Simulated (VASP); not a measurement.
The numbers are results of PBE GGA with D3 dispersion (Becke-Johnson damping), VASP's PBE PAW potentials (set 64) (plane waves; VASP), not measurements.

VASP ran on this input.

File KPOINTS:
```
K-points
0
G
  4 4 1
0 0 0
```

**INCAR**
```
# general
SYSTEM   =  Pd slab of BN/Pd
PREC     =  Normal
ENCUT    =  450
LREAL    =  Auto   # projection in real space or not
LASPH    =  T   # aspherical one-centre terms
SYMPREC  =  1E-4

# electronic loop
EDIFF    =  1E-5   # SCF stop (eV)
NELM     =  100
NELMIN   =  4
ALGO     =  Normal   # blocked Davidson
LMAXMIX  =  4

# smearing
ISMEAR   =  1
SIGMA    =  0.1

# functional
GGA      =  PE
IVDW     =  12

# ions
IBRION   =  2   # conjugate gradients
NSW      =  70   # most ionic steps
ISIF     =  2
EDIFFG   =  -0.03   # ionic stop

# output
LWAVE    =  T
LCHARG   =  F

# other
LDIPOL   =  T
IDIPOL   =  3
DIPOL    =  0.5 0.5 0.5
```

File POSCAR:
```
Pd slab of BN/Pd
1.0
  7.5120010000   0.0000000000   0.0000000000
 -3.7560000000   6.5055830000   0.0000000000
  0.0000000000   0.0000000000  21.7376780000
Pd
28
direct
  0.0000000000   0.0000000000   0.3450230000
  0.1904760000   0.2380950000   0.4483410000
  0.2380950000   0.0476190000   0.5516590000
  0.0000000000   0.0000000000   0.6549770000
  0.1428570000   0.4285710000   0.3450230000
  0.3333330000   0.6666670000   0.4483410000
  0.3809520000   0.4761900000   0.5516590000
  0.1428570000   0.4285710000   0.6549770000
  0.2857140000   0.8571430000   0.3450230000
  0.4761900000   0.0952380000   0.4483410000
  0.5238100000   0.9047620000   0.5516590000
  0.2857140000   0.8571430000   0.6549770000
  0.4285710000   0.2857140000   0.3450230000
  0.6190480000   0.5238100000   0.4483410000
  0.6666670000   0.3333330000   0.5516590000
  0.4285710000   0.2857140000   0.6549770000
  0.5714290000   0.7142860000   0.3450230000
  0.7619050000   0.9523810000   0.4483410000
  0.8095240000   0.7619050000   0.5516590000
  0.5714290000   0.7142860000   0.6549770000
  0.7142860000   0.1428570000   0.3450230000
  0.9047620000   0.3809520000   0.4483410000
  0.9523810000   0.1904760000   0.5516590000
  0.7142860000   0.1428570000   0.6549770000
  0.8571430000   0.5714290000   0.3450230000
  0.0476190000   0.8095240000   0.4483410000
  0.0952380000   0.6190480000   0.5516590000
  0.8571430000   0.5714290000   0.6549770000
```

POTCAR, in this order: Pd (PBE.64 set). Program: vasp_std.

The run wrote:

OSZICAR:
```
...
DAV:  21    -0.137395545183E+03   -0.71665E-04   -0.39051E-06   880   0.554E-03    0.224E-03
DAV:  22    -0.137395602519E+03   -0.57336E-04   -0.64274E-06   904   0.291E-03    0.135E-03
DAV:  23    -0.137395607732E+03   -0.52134E-05   -0.61206E-07   808   0.115E-03
   1 F= -.15051983E+03 E0= -.15051070E+03  d E =-.150520E+03
       N       E                     dE             d eps       ncg     rms          rms(c)
DAV:   1    -0.137397861895E+03   -0.22594E-02   -0.18624E+01  1344   0.917E+00    0.597E-01
DAV:   2    -0.137434989658E+03   -0.37128E-01   -0.28037E-01  1392   0.168E+00    0.129E+00
DAV:   3    -0.137423640175E+03    0.11349E-01   -0.59161E-02  1400   0.126E+00    0.707E-01
DAV:   4    -0.137420305998E+03    0.33342E-02   -0.38032E-03  1424   0.306E-01    0.308E-01
DAV:   5    -0.137419611480E+03    0.69452E-03   -0.49612E-03  1424   0.244E-01    0.167E-01
DAV:   6    -0.137419442904E+03    0.16858E-03   -0.62901E-04  1384   0.133E-01    0.449E-02
DAV:   7    -0.137419412849E+03    0.30055E-04   -0.64045E-05  1384   0.196E-02    0.213E-02
DAV:   8    -0.137419407417E+03    0.54315E-05   -0.24547E-05   816   0.107E-02
   2 F= -.15057990E+03 E0= -.15057152E+03  d E =-.600663E-01
       N       E                     dE             d eps       ncg     rms          rms(c)
DAV:   1    -0.137340307182E+03    0.79106E-01   -0.75170E+01  1344   0.185E+01    0.123E+00
DAV:   2    -0.137475530232E+03   -0.13522E+00   -0.10916E+00  1392   0.326E+00    0.218E+00
DAV:   3    -0.137449186150E+03    0.26344E-01   -0.21171E-01  1408   0.244E+00    0.161E+00
DAV:   4    -0.137431295613E+03    0.17891E-01   -0.20277E-02  1440   0.717E-01    0.630E-01
DAV:   5    -0.137428399798E+03    0.28958E-02   -0.20436E-02  1400   0.495E-01    0.306E-01
DAV:   6    -0.137427767547E+03    0.63225E-03   -0.22475E-03  1376   0.249E-01    0.880E-02
DAV:   7    -0.137427655607E+03    0.11194E-03   -0.23170E-04  1392   0.373E-02    0.526E-02
DAV:   8    -0.137427614959E+03    0.40647E-04   -0.12859E-04  1408   0.254E-02    0.100E-02
DAV:   9    -0.137427618363E+03   -0.34036E-05   -0.98114E-06   792   0.761E-03
   3 F= -.15066155E+03 E0= -.15065444E+03  d E =-.141721E+00
       N       E                     dE             d eps       ncg     rms          rms(c)
DAV:   1    -0.136898947244E+03    0.52867E+00   -0.30170E+02  1344   0.372E+01    0.270E+00
DAV:   2    -0.137383220385E+03   -0.48427E+00   -0.42688E+00  1408   0.623E+00    0.343E+00
DAV:   3    -0.137382081624E+03    0.11388E-02   -0.87269E-01  1424   0.486E+00    0.410E+00
DAV:   4    -0.137262538333E+03    0.11954E+00   -0.11013E-01  1440   0.190E+00    0.130E+00
DAV:   5    -0.137251051921E+03    0.11486E-01   -0.79961E-02  1416   0.913E-01    0.425E-01
DAV:   6    -0.137249855086E+03    0.11968E-02   -0.59361E-03  1408   0.356E-01    0.169E-01
DAV:   7    -0.137249539815E+03    0.31527E-03   -0.76009E-04  1408   0.949E-02    0.147E-01
DAV:   8    -0.137249248559E+03    0.29126E-03   -0.72935E-04  1368   0.816E-02    0.211E-02
DAV:   9    -0.137249261067E+03   -0.12507E-04   -0.10050E-04  1432   0.243E-02    0.126E-02
DAV:  10    -0.137249267055E+03   -0.59883E-05   -0.11203E-05   768   0.103E-02
   4 F= -.15063248E+03 E0= -.15062587E+03  d E =-.112644E+00
       N       E                     dE             d eps       ncg     rms          rms(c)
DAV:   1    -0.137260958108E+03   -0.11697E-01   -0.11651E+02  1344   0.230E+01    0.162E+00
DAV:   2    -0.137442056608E+03   -0.18110E+00   -0.16259E+00  1392   0.382E+00    0.220E+00
DAV:   3    -0.137438552652E+03    0.35040E-02   -0.37042E-01  1416   0.283E+00    0.237E+00
DAV:   4    -0.137398781830E+03    0.39771E-01   -0.33371E-02  1440   0.108E+00    0.907E-01
DAV:   5    -0.137393236402E+03    0.55454E-02   -0.28748E-02  1400   0.608E-01    0.300E-01
DAV:   6    -0.137392807794E+03    0.42861E-03   -0.41728E-03  1368   0.321E-01    0.151E-01
DAV:   7    -0.137392631018E+03    0.17678E-03   -0.26800E-04  1408   0.469E-02    0.102E-01
DAV:   8    -0.137392529687E+03    0.10133E-03   -0.26261E-04  1360   0.491E-02    0.163E-02
DAV:   9    -0.137392531018E+03   -0.13315E-05   -0.14386E-05   816   0.110E-02
   5 F= -.15068243E+03 E0= -.15067575E+03  d E =-.162603E+00
       N       E                     dE             d eps       ncg     rms          rms(c)
DAV:   1    -0.137372952062E+03    0.19578E-01   -0.22257E+01  1344   0.969E+00    0.639E-01
DAV:   2    -0.137416242310E+03   -0.43290E-01   -0.34230E-01  1416   0.182E+00    0.136E+00
DAV:   3    -0.137402827330E+03    0.13415E-01   -0.40488E-02  1408   0.125E+00    0.547E-01
DAV:   4    -0.137399987224E+03    0.28401E-02   -0.45720E-03  1384   0.338E-01    0.237E-01
DAV:   5    -0.137399721262E+03    0.26596E-03   -0.58203E-03  1384   0.194E-01    0.186E-01
DAV:   6    -0.137399406640E+03    0.31462E-03   -0.72267E-04  1384   0.151E-01    0.528E-02
DAV:   7    -0.137399370859E+03    0.35782E-04   -0.13336E-04  1384   0.342E-02    0.152E-02
DAV:   8    -0.137399371124E+03   -0.26529E-06   -0.18533E-05   784   0.102E-02
   6 F= -.15072831E+03 E0= -.15072342E+03  d E =-.458803E-01
       N       E                     dE             d eps       ncg     rms          rms(c)
DAV:   1    -0.137333775722E+03    0.65595E-01   -0.40522E+01  1344   0.131E+01    0.887E-01
DAV:   2    -0.137412633662E+03   -0.78858E-01   -0.62804E-01  1416   0.247E+00    0.180E+00
DAV:   3    -0.137388403578E+03    0.24230E-01   -0.82923E-02  1400   0.174E+00    0.747E-01
DAV:   4    -0.137383121816E+03    0.52818E-02   -0.83229E-03  1384   0.470E-01    0.320E-01
DAV:   5    -0.137382565000E+03    0.55682E-03   -0.10567E-02  1392   0.263E-01    0.240E-01
DAV:   6    -0.137382017675E+03    0.54732E-03   -0.12589E-03  1384   0.200E-01    0.691E-02
DAV:   7    -0.137381952421E+03    0.65254E-04   -0.24683E-04  1400   0.450E-02    0.204E-02
DAV:   8    -0.137381955687E+03   -0.32657E-05   -0.38201E-05  1168   0.135E-02
   7 F= -.15076378E+03 E0= -.15076133E+03  d E =-.813405E-01
       N       E                     dE             d eps       ncg     rms          rms(c)
DAV:   1    -0.137052784328E+03    0.32917E+00   -0.16257E+02  1344   0.263E+01    0.191E+00
DAV:   2    -0.137378863147E+03   -0.32608E+00   -0.25997E+00  1408   0.512E+00    0.367E+00
DAV:   3    -0.137274760886E+03    0.10410E+00   -0.47088E-01  1400   0.378E+00    0.152E+00
DAV:   4    -0.137252528345E+03    0.22233E-01   -0.36805E-02  1392   0.101E+00    0.629E-01
DAV:   5    -0.137250591988E+03    0.19364E-02   -0.38890E-02  1392   0.535E-01    0.475E-01
DAV:   6    -0.137248312103E+03    0.22799E-02   -0.51564E-03  1400   0.411E-01    0.125E-01
DAV:   7    -0.137248108566E+03    0.20354E-03   -0.94502E-04  1400   0.825E-02    0.432E-02
DAV:   8    -0.137248096203E+03    0.12363E-04   -0.15149E-04  1448   0.262E-02    0.759E-03
DAV:   9    -0.137248104595E+03   -0.83922E-05   -0.39423E-06   768   0.590E-03
   8 F= -.15073641E+03 E0= -.15073847E+03  d E =-.539709E-01
       N       E                     dE             d eps       ncg     rms          rms(c)
DAV:   1    -0.137260225895E+03   -0.12130E-01   -0.87476E+01  1344   0.193E+01    0.126E+00
DAV:   2    -0.137412979927E+03   -0.15275E+00   -0.12941E+00  1408   0.346E+00    0.243E+00
DAV:   3    -0.137372664273E+03    0.40316E-01   -0.20114E-01  1408   0.228E+00    0.109E+00
DAV:   4    -0.137361879312E+03    0.10785E-01   -0.16600E-02  1392   0.650E-01    0.499E-01
DAV:   5    -0.137360546044E+03    0.13333E-02   -0.20837E-02  1368   0.385E-01    0.355E-01
DAV:   6    -0.137359455682E+03    0.10904E-02   -0.32240E-03  1400   0.327E-01    0.128E-01
DAV:   7    -0.137359278327E+03    0.17735E-03   -0.53546E-04  1384   0.810E-02    0.358E-02
DAV:   8    -0.137359273284E+03    0.50429E-05   -0.17887E-04  1432   0.279E-02    0.146E-02
DAV:   9    -0.137359270401E+03    0.28836E-05   -0.16108E-05   736   0.101E-02
   9 F= -.15076922E+03 E0= -.15076806E+03  d E =-.867879E-01
```

File OUTCAR:
```
------------------------ aborting loop because EDIFF is reached ----------------------------------------
 Edisp (eV)  -13.40995
  FORCE on cell =-STRESS in cart. coord.  units (eV):
  Direction    XX          YY          ZZ          XY          YZ          ZX
  --------------------------------------------------------------------------------------
  Total     -32.19210   -32.19210    -0.64506    -0.00000    -0.00000    -0.00000
  in kB     -48.55175   -48.55174    -0.97287    -0.00000    -0.00000    -0.00000
  external pressure =      -32.69 kB  Pullay stress =        0.00 kB
  volume of cell :     1062.32
      direct lattice vectors                 reciprocal lattice vectors
     7.512001000  0.000000000  0.000000000     0.133120323  0.076857052  0.000000000
    -3.756000000  6.505583000  0.000000000     0.000000000  0.153714125  0.000000000
     0.000000000  0.000000000 21.737678000     0.000000000  0.000000000  0.046003074
 POSITION                                       TOTAL-FORCE (eV/Angst)
 -----------------------------------------------------------------------------------
      0.00000      0.00000      7.59880        -0.000000     -0.000000      0.003521
      0.53657      1.54895      9.79381        -0.000000     -0.000000     -0.003149
      1.60971      0.30979     11.94387         0.000000      0.000000      0.003149
      0.00000      0.00000     14.13888        -0.000000      0.000000     -0.003521
     -0.53657      2.78810      7.59880         0.000000      0.000000      0.003521
     -0.00000      4.33706      9.79381         0.000000     -0.000000     -0.003149
      1.07314      3.09789     11.94387         0.000000      0.000000      0.003149
     -0.53657      2.78810     14.13888         0.000000     -0.000000     -0.003521
     -1.07315      5.57621      7.59880        -0.000000      0.000000      0.003521
      3.21943      0.61958      9.79381         0.000000     -0.000000     -0.003149
      0.53658      5.88600     11.94387        -0.000000      0.000000      0.003149
     -1.07315      5.57621     14.13888        -0.000000     -0.000000     -0.003521
      2.14628      1.85874      7.59880         0.000000     -0.000000      0.003521
      2.68286      3.40769      9.79381        -0.000000      0.000000     -0.003149
      3.75600      2.16853     11.94387        -0.000000      0.000000      0.003149
      2.14628      1.85874     14.13888         0.000000     -0.000000     -0.003521
      1.60972      4.64685      7.59880         0.000000     -0.000000      0.003521
      2.14629      6.19579      9.79381         0.000000     -0.000000     -0.003149
      3.21943      4.95664     11.94387        -0.000000      0.000000      0.003149
      1.60972      4.64685     14.13888         0.000000     -0.000000     -0.003521
      4.82915      0.92937      7.59880        -0.000000      0.000000      0.003521
      5.36572      2.47831      9.79381         0.000000     -0.000000     -0.003149
      6.43886      1.23916     11.94387        -0.000000      0.000000      0.003149
      4.82915      0.92937     14.13888         0.000000      0.000000     -0.003521
      4.29257      3.71748      7.59880         0.000000     -0.000000      0.003521
     -2.68286      5.26643      9.79381        -0.000000     -0.000000     -0.003149
     -1.60972      4.02727     11.94387         0.000000      0.000000      0.003149
      4.29257      3.71748     14.13888         0.000000     -0.000000     -0.003521
 -----------------------------------------------------------------------------------
    total drift:                               -0.000000      0.000000     -0.000000
  FREE ENERGIE OF THE ION-ELECTRON SYSTEM (eV)
  ---------------------------------------------------
  free  energy   TOTEN  =      -150.7692224206 eV

  energy  without entropy=     -150.7657258165  energy(sigma->0) =     -150.76805689

 reached required accuracy - stopping structural energy minimisation
```
(Selected blocks of OUTCAR.)

File CONTCAR:
```
Pd slab of BN/Pd
   1.00000000000000
     7.5120009999999997    0.0000000000000000    0.0000000000000000
    -3.7559999999999998    6.5055829999999997    0.0000000000000000
     0.0000000000000000    0.0000000000000000   21.7376779999999989
  Pd
    28
Direct
     0.0000000000000000    0.0000000000000000    0.3495681163961946
     0.1904759999999968    0.2380950000000013    0.4505452756785063
     0.2380950000000013    0.0476189999999974    0.5494547243214937
     0.0000000000000000    0.0000000000000000    0.6504318836038053
     0.1428569999999993    0.4285709999999980    0.3495681163961946
     0.3333330000000032    0.6666669999999968    0.4505452756785063
     0.3809520000000006    0.4761900000000026    0.5494547243214938
     0.1428569999999993    0.4285709999999980    0.6504318836038053
     0.2857139999999987    0.8571430000000007    0.3495681163961946
     0.4761900000000026    0.0952380000000019    0.4505452756785063
     0.5238099999999974    0.9047619999999981    0.5494547243214937
     0.2857139999999987    0.8571430000000007    0.6504318836038053
     0.4285709999999980    0.2857139999999987    0.3495681163961946
     0.6190479999999994    0.5238099999999974    0.4505452756785063
     0.6666669999999968    0.3333330000000032    0.5494547243214937
     0.4285709999999980    0.2857139999999987    0.6504318836038053
     0.5714290000000020    0.7142860000000013    0.3495681163961946
     0.7619049999999987    0.9523810000000026    0.4505452756785063
     0.8095240000000032    0.7619049999999987    0.5494547243214938
     0.5714290000000020    0.7142860000000013    0.6504318836038053
     0.7142860000000013    0.1428569999999993    0.3495681163961946
     0.9047619999999981    0.3809520000000006    0.4505452756785063
     0.9523810000000026    0.1904759999999968    0.5494547243214937
     0.7142860000000013    0.1428569999999993    0.6504318836038053
     0.8571430000000007    0.5714290000000020    0.3495681163961946
     0.0476189999999974    0.8095240000000032    0.4505452756785063
     0.0952380000000019    0.6190479999999994    0.5494547243214938
     0.8571430000000007    0.5714290000000020    0.6504318836038053
```

The cell is a thin slab with vacuum, four (111) layers of Pd (fcc). It is stretched in the plane to match a BN sheet, which is absent here, and the cell was held fixed while the atoms relaxed, so the energy and stress aren't those of an unstrained Pd slab.
